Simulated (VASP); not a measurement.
# K2HN (R3m) in VASP: density of states with PBEsol

Aim: the density of states of K2HN with PBEsol.

Everything below comes from runs of VASP 6.6.1. Logs are shortened: lines on timing, memory, paths and dates and some standing lists are left out, and cuts for length are marked.

## Step 1: The cell of the first run

Symmetry: R3m, No. 160, trigonal system. Conventional cell: a = 4.844 Å, b = 4.844 Å, c = 11.953 Å, α = 90.00°, β = 90.00°, γ = 120.00°. K (site symmetry 3m) has 4 N at 2.66 to 3.10 Å and 3 H at 2.81 Å and 3 K at 3.36 Å within 3.5 Å. K (site symmetry 3m) has 1 H at 2.41 Å and 3 N at 2.85 Å within 3.2 Å. N (site symmetry 3m) has 1 H at 1.04 Å within 1.4 Å. Within 1.4 Å of H (site symmetry 3m) lie 1 N at 1.04 Å.

## Step 2: Density of states, PBEsol

Contents of POSCAR:

```
K2HN
1.0
    2.4219885284      1.3983357288      3.9842790454
   -2.4219885284      1.3983357288      3.9842790454
    0.0000000000     -2.7966714577      3.9842790454
K N H
2 1 1
Direct
    0.7637454646      0.7637454646      0.7637454646
    0.2750392972      0.2750392972      0.2750392972
    0.9859489775      0.9859489775      0.9859489775
    0.0732995668      0.0732995668      0.0732995668
```

Contents of INCAR.step1:

```
SYSTEM = K2HN
ALGO = Normal
EDIFF = 1E-6
ENCUT = 520
GGA = PS
ISIF = 2
ISMEAR = -1
LASPH = .True.
LCHARG = .True.
LREAL = .False.
LWAVE = .False.
NBANDS = 20
NELM = 80
PREC = Accurate
SIGMA = 0.03
```

Contents of KPOINTS.step1:

```
k-points
0
Gamma
  8 8 8
  0 0 0
```

Contents of INCAR.step2:

```
SYSTEM = K2HN
ALGO = Normal
EDIFF = 1E-6
ENCUT = 520
GGA = PS
ICHARG = 11
ISIF = 2
ISMEAR = -5
LASPH = .True.
LCHARG = .False.
LORBIT = 11
LREAL = .False.
LWAVE = .False.
NEDOS = 2001
NELM = 80
PREC = Accurate
SIGMA = 0.03
```

Contents of KPOINTS.step2:

```
k-points
0
Gamma
  12 12 12
  0 0 0
```

Potentials or basis: VASP PAW PBE potentials, release 64 (K_sv, N, H).

Command:

```
$ cat potpaw_PBE.64/K_sv/POTCAR potpaw_PBE.64/N/POTCAR potpaw_PBE.64/H/POTCAR > POTCAR
$ cp INCAR.step1 INCAR
$ cp KPOINTS.step1 KPOINTS
$ mpirun -np 1 vasp_std > vasp.out
$ cp INCAR.step2 INCAR
$ cp KPOINTS.step2 KPOINTS
$ mpirun -np 1 vasp_std > vasp.out
```

OUTCAR:

```text
SYSTEM = K2HN
   EDIFF = 1E-6
   ENCUT = 520
   GGA = PS
   ICHARG = 11
   ISIF = 2
   ISMEAR = -5
   LASPH = .True.
   LORBIT = 11
   LREAL = .False.
   NELM = 80
   PREC = Accurate

 ion  position               nearest neighbor table
   1  0.764  0.764  0.764-   3 2.66   2 3.36   2 3.36   2 3.36   2 3.51   2 3.51   2 3.51
   2  0.275  0.275  0.275-   1 3.36   1 3.36   1 3.36   1 3.51   1 3.51   1 3.51
   3  0.986  0.986  0.986-   4 1.04   1 2.66
   4  0.073  0.073  0.073-   3 1.04

  LATTYP: Found a trigonal (rhomboedric) cell.
 ALAT       =     4.8678384067
 COS(alpha) =     0.5048898229

  Lattice vectors:

 A1 = (   2.4219885284,   1.3983357288,   3.9842790454)
 A2 = (  -2.4219885284,   1.3983357288,   3.9842790454)
 A3 = (   0.0000000000,  -2.7966714577,   3.9842790454)

Analysis of symmetry for initial positions (statically):
=====================================================================
 Subroutine PRICEL returns:
 Original cell was already a primitive cell.

 Routine SETGRP: Setting up the symmetry group for a
 trigonal (rhombohedral) supercell.

 Subroutine GETGRP returns: Found  6 space group operations
 (whereof  6 operations were pure point group operations)
 out of a pool of 12 trial point group operations.

The static configuration has the point symmetry C_3v.

Analysis of symmetry for dynamics (positions and initial velocities):
=====================================================================
 Subroutine PRICEL returns:
 Original cell was already a primitive cell.

 Routine SETGRP: Setting up the symmetry group for a
 trigonal (rhombohedral) supercell.

 Subroutine GETGRP returns: Found  6 space group operations
 (whereof  6 operations were pure point group operations)
 out of a pool of 12 trial point group operations.

The dynamic configuration has the point symmetry C_3v.

 Subroutine INISYM returns: Found  6 space group operations
 (whereof  6 operations are pure point group operations),
 and found     1 'primitive' translations

----------------------------------------------------------------------------------------

                                     Primitive cell

  volume of cell :      80.9626

  direct lattice vectors                    reciprocal lattice vectors
     2.421988528  1.398335729  3.984279045     0.206441936  0.119189307  0.083662146
    -2.421988528  1.398335729  3.984279045    -0.206441936  0.119189307  0.083662146
     0.000000000 -2.796671458  3.984279045     0.000000000 -0.238378614  0.083662146

  length of vectors
     4.867838407  4.867838407  4.867838407     0.252633565  0.252633565  0.252633565

  position of ions in fractional coordinates (direct lattice)
     0.763745465  0.763745465  0.763745465
     0.275039297  0.275039297  0.275039297
     0.985948978  0.985948978  0.985948978
     0.073299567  0.073299567  0.073299567

  ion indices of the primitive-cell ions
   primitive index   ion index
                 1           1
                 2           2
                 3           3
                 4           4

----------------------------------------------------------------------------------------

 KPOINTS: k-points

Automatic generation of k-mesh.
 Grid dimensions read from file:
 generate k-points for:   12   12   12

 Generating k-lattice:

  Cartesian coordinates                     Fractional coordinates (reciprocal lattice)
     0.017203495  0.009932442  0.006971845     0.083333333  0.000000000  0.000000000
    -0.017203495  0.009932442  0.006971845     0.000000000  0.083333333  0.000000000
     0.000000000 -0.019864885  0.006971845     0.000000000  0.000000000  0.083333333

  Length of vectors
     0.021052797  0.021052797  0.021052797

  Shift w.r.t. Gamma in fractional coordinates (k-lattice)
     0.000000000  0.000000000  0.000000000

 TETIRR: Found    864 inequivalent tetrahedra from    10368

 Subroutine IBZKPT returns following result:
 ===========================================

 Found    189 irreducible k-points:

 Following reciprocal coordinates:
            Coordinates               Weight
  0.000000  0.000000  0.000000      1.000000
  0.083333 -0.000000  0.000000      6.000000
  0.166667  0.000000  0.000000      6.000000
  0.250000  0.000000  0.000000      6.000000
  0.333333  0.000000  0.000000      6.000000
  0.416667  0.000000  0.000000      6.000000
[... 16 lines left out ...]
  0.500000  0.166667  0.000000     12.000000
 -0.416667  0.166667 -0.000000     12.000000
 [... further k-points ...]
   k-points           NKPTS =    189   k-points in BZ     NKDIM =    189   number of bands    NBANDS=     16
   number of dos      NEDOS =   2001   number of ions     NIONS =      4
   total plane-waves  NPLWV =  46656
   dimension x,y,z NGX =    36 NGY =   36 NGZ =   36
   dimension x,y,z NGXF=    72 NGYF=   72 NGZF=   72
   ions per type =               2   1   1
   NGX,Y,Z   is equivalent  to a cutoff of  12.29, 12.29, 12.29 a.u.
   NGXF,Y,Z  is equivalent  to a cutoff of  24.59, 24.59, 24.59 a.u.
 SYSTEM =  K2HN
   PREC   = accura    normal or accurate (medium, high low for compatibility)
   ISTART =      0    job   : 0-new  1-cont  2-samecut
   ICHARG =     11    charge: 1-file 2-atom 10-const
   ISPIN  =      1    spin polarized calculation?
   LNONCOLLINEAR =      F non collinear calculations
   LSORBIT =      F    spin-orbit coupling
   LASPH  =      T    aspherical Exc in radial PAW
   ENCUT  =  520.0 eV  38.22 Ry    6.18 a.u.   9.05  9.05  9.05*2*pi/ulx,y,z
   NELM   =     80;   NELMIN=  2; NELMDL=  0     # of ELM steps
   EDIFF  = 0.1E-05   stopping-criterion for ELM
   LREAL  =      F    real-space projection
   EDIFFG = 0.1E-04   stopping-criterion for IOM
   NSW    =      0    number of steps for IOM
   IBRION =     -1    ionic relax: 0-MD 1-quasi-New 2-CG
   NFREE  =      0    steps in history (QN), initial steepest desc. (CG)
   ISIF   =      2    stress and relaxation
   ISYM   =      2    0-nonsym 1-usesym 2-fastsym
   POTIM  = 0.5000    time-step for ionic-motion
   TEBEG  =    0.0;   TEEND  =   0.0 temperature during run
   PSTRESS=    0.0 pullay stress
   NELECT =      24.0000    total number of electrons
   NUPDOWN=      -1.0000    fix difference up-down
   EMIN   =  10.00;   EMAX   =-10.00  energy-range for DOS
   EFERMI =   0.00;   METHOD = LEGACY
   ISMEAR =    -5;   SIGMA  =   0.03  broadening in eV -4-tet -1-fermi 0-gaus
   EFERMI_NEDOS =   21; number of points for ismear=-14 and -15
   IALGO  =     38    algorithm
   IMIX   =      4    mixing-type and parameters
     AMIX     =   0.40;   BMIX     =  1.00
     AMIX_MAG =   1.60;   BMIX_MAG =  1.00
  volume/ion in A,a.u.               =      20.24       136.59
  Fermi-wavevector in a.u.,A,eV,Ry     =   1.091567  2.062763 16.211594  1.191519
  Thomas-Fermi vector in A             =   2.227815
   LORBIT       =     11    0 simple, 1 ext, 2 COOP (PROOUT), +10 PAW based schemes
   GGA     = PS    functional components
   LHFCALC =     F    Hartree Fock is set to
   AEXX    =    0.0000 exact exchange contribution
   IVDW    =     0    specifies the selected vdW correction
   LEPSILON=     F    determine dielectric tensor
   LRPA    =     F    only Hartree local field effects (RPA)
 non-spin polarized calculation
 Fermi weights with tetrahedron method with Bloechl corrections
  energy-cutoff  :      520.00
  volume of cell :       80.96
 maximum number of plane-waves:      2205

 number of electron      23.9999999 magnetization

 Free energy of the ion-electron system (eV)
  ---------------------------------------------------
  ext. energy  EPLUGINS =         0.00000000
  ---------------------------------------------------
  free energy    TOTEN  =       -14.35230278 eV

  energy without entropy =      -14.35230278  energy(sigma->0) =      -14.35230278

 E-fermi :   0.5779     XC(G=0):  -8.0828

 val. band max:        0.5713528768   @ k =   0.5000   0.5000   0.0000
 cond. band min:       1.1577769931   @ k =   0.0000   0.0000   0.0000
 fundamental gap:      0.5864241163
 Fermi energy:         0.5779433063

 k-point     1 :       0.0000    0.0000    0.0000
  band No.  band energies     occupation
      1     -29.6116      2.00000
      2     -29.3656      2.00000
      3     -13.3578      2.00000
      4     -13.3096      2.00000
      5     -13.3096      2.00000
      6     -12.9060      2.00000
[... 8 lines left out ...]
     15       4.9760      0.00000
     16       6.3387      0.00000

 k-point     2 :       0.0833   -0.0000    0.0000
  band No.  band energies     occupation
      1     -29.6088      2.00000
      2     -29.3680      2.00000
      3     -13.3536      2.00000
      4     -13.3100      2.00000
      5     -13.3051      2.00000
      6     -12.9271      2.00000
[... 8 lines left out ...]
     15       5.0081      0.00000
     16       6.3258      0.00000

 k-point     3 :       0.1667    0.0000    0.0000
  band No.  band energies     occupation
      1     -29.6007      2.00000
      2     -29.3751      2.00000
      3     -13.3454      2.00000
      4     -13.3162      2.00000
      5     -13.2921      2.00000
      6     -13.0178      2.00000
[... 8 lines left out ...]
     15       5.0924      0.00000
     16       6.1599      0.00000

 k-point     4 :       0.2500    0.0000    0.0000
  band No.  band energies     occupation
      1     -29.5888      2.00000
      2     -29.3857      2.00000
      3     -13.3777      2.00000
      4     -13.3095      2.00000
      5     -13.2722      2.00000
      6     -13.0950      2.00000
[... 8 lines left out ...]
     15       5.1768      0.00000
     16       5.8772      0.00000

 k-point     5 :       0.3333    0.0000    0.0000
  band No.  band energies     occupation
      1     -29.5754      2.00000
      2     -29.3978      2.00000
      3     -13.4530      2.00000
      4     -13.2848      2.00000
      5     -13.2491      2.00000
      6     -13.1143      2.00000
[... 8 lines left out ...]
     15       5.3327      0.00000
     16       5.8340      0.00000

 k-point     6 :       0.4167    0.0000    0.0000
  band No.  band energies     occupation
      1     -29.5643      2.00000
      2     -29.4078      2.00000
      3     -13.5154      2.00000
      4     -13.2609      2.00000
      5     -13.2292      2.00000
      6     -13.1067      2.00000
[... 8 lines left out ...]
     15       5.4881      0.00000
     16       5.9742      0.00000
[... 267 lines left out ...]
 k-point    21 :       0.3333    0.1667    0.0000
  band No.  band energies     occupation
      1     -29.5798      2.00000
      2     -29.3931      2.00000
      3     -13.5244      2.00000
      4     -13.3758      2.00000
      5     -13.2807      2.00000
      6     -13.0802      2.00000
[... 8 lines left out ...]
     15       5.5198      0.00000
     16       6.0865      0.00000

 k-point    22 :       0.4167    0.1667    0.0000
  band No.  band energies     occupation
      1     -29.5690      2.00000
      2     -29.4027      2.00000
      3     -13.6086      2.00000
      4     -13.3724      2.00000
      5     -13.2618      2.00000
      6     -13.0531      2.00000
[... 8 lines left out ...]
     15       5.5716      0.00000
     16       6.0609      0.00000

 k-point    23 :       0.5000    0.1667    0.0000
  band No.  band energies     occupation
      1     -29.5612      2.00000
      2     -29.4097      2.00000
      3     -13.6595      2.00000
      4     -13.3618      2.00000
      5     -13.2322      2.00000
      6     -13.0507      2.00000
[... 8 lines left out ...]
     15       5.5052      0.00000
     16       6.1868      0.00000

 k-point    24 :      -0.4167    0.1667   -0.0000
  band No.  band energies     occupation
      1     -29.5596      2.00000
      2     -29.4113      2.00000
      3     -13.6675      2.00000
      4     -13.3506      2.00000
      5     -13.1904      2.00000
      6     -13.0743      2.00000
[... 8 lines left out ...]
     15       5.5197      0.00000
     16       6.2106      0.00000

 [... further k-points ...]
[... 5 lines left out ...]
  --------------------------------------------------------------------------------------
  -------------------------------------------------------------------------------------
  Total        0.0226792      0.0226792      0.0609601      0.0000000     -0.0000000      0.0000000
  in kB        0.4488009      0.4488009      1.2063452      0.0000000     -0.0000000      0.0000000
  external PRESSURE =       0.7013156 kB  Pullay stress =       0.0000000 kB

 VOLUME and BASIS-vectors are now :
 -----------------------------------------------------------------------------
  energy-cutoff  :      520.00
  volume of cell :       80.96
      direct lattice vectors                 reciprocal lattice vectors
     2.421988528  1.398335729  3.984279045     0.206441936  0.119189307  0.083662146
    -2.421988528  1.398335729  3.984279045    -0.206441936  0.119189307  0.083662146
     0.000000000 -2.796671458  3.984279045     0.000000000 -0.238378614  0.083662146

 POSITION                                       TOTAL-FORCE (eV/Angst)
 -----------------------------------------------------------------------------------
      0.00000     -0.00000      9.12893         0.000000      0.000000     -0.009620
      0.00000     -0.00000      3.28750         0.000000      0.000000     -0.000535
      0.00000     -0.00000     11.78489         0.000000      0.000000     -0.023157
      0.00000     -0.00000      0.87614         0.000000     -0.000000      0.033312
 -----------------------------------------------------------------------------------
    total drift:                               -0.000000     -0.000000      0.000302

  FREE ENERGIE OF THE ION-ELECTRON SYSTEM (eV)
  ---------------------------------------------------
  free  energy   TOTEN  =       -14.3523027814 eV

  energy  without entropy=      -14.3523027814  energy(sigma->0) =      -14.35230278

 total charge

# of ion       s       p       d       tot
------------------------------------------
    1        1.967   5.563   0.046   7.576
    2        1.974   5.563   0.049   7.585
    3        1.246   2.375   0.000   3.621
    4        0.633   0.078   0.000   0.711
--------------------------------------------------
tot          5.819  13.579   0.095  19.493
```

Wall time 2.8 min (1 thread of AMD EPYC 9R45 (Zen 5), shared host); peak memory 0.34 GiB.

What came out:

* Valence electrons inside the program's atomic spheres: K 7.58; N 3.62; H 0.71

Levels at points of the mesh, in eV from the valence-band top:
```tsv
k point	band 9	band 10	band 11	band 12	band 13	band 14	band 15	band 16
(0.00, 0.00, 0.00)	-12.93	-3.53	-0.41	-0.41	0.59	4.40	4.40	5.77
(0.50, 0.00, 0.00)	-12.42	-3.42	-0.69	-0.12	3.18	3.68	4.99	5.48
(0.50, 0.50, 0.00)	-12.44	-3.49	-0.57	0.00	2.27	4.33	4.91	5.58
(0.50, 0.50, 0.50)	-12.49	-3.60	-0.18	-0.18	2.69	4.48	5.24	5.24
```

Caveat: the PAW data sets were made with another functional, which shifts forces and pressure a little.
